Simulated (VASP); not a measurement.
Level of theory: PBE GGA with D3 dispersion (Becke-Johnson damping), VASP's PBE PAW potentials (set 64) (plane waves; VASP 6.6.1).

Gaps are without spin-orbit coupling.

```json
{
 "volume_per_atom": "36.31 Å³/atom",
 "band gap (over mesh and band path)": "1.65 eV",
 "smallest direct gap (over mesh and band path)": "2.40 eV",
 "hill_bulk_modulus": "36.0 GPa",
 "hill_shear_modulus": "22.3 GPa"
}
```

Q: Which relaxed crystal gives these values?
A. MoS2, P6_3/mmc (194)
B. Te2Mo, P6_3/mmc (194)
C. SrTe, Fm-3m (225)
D. GaAs, F-43m (216)

A: C, SrTe, Fm-3m (225)
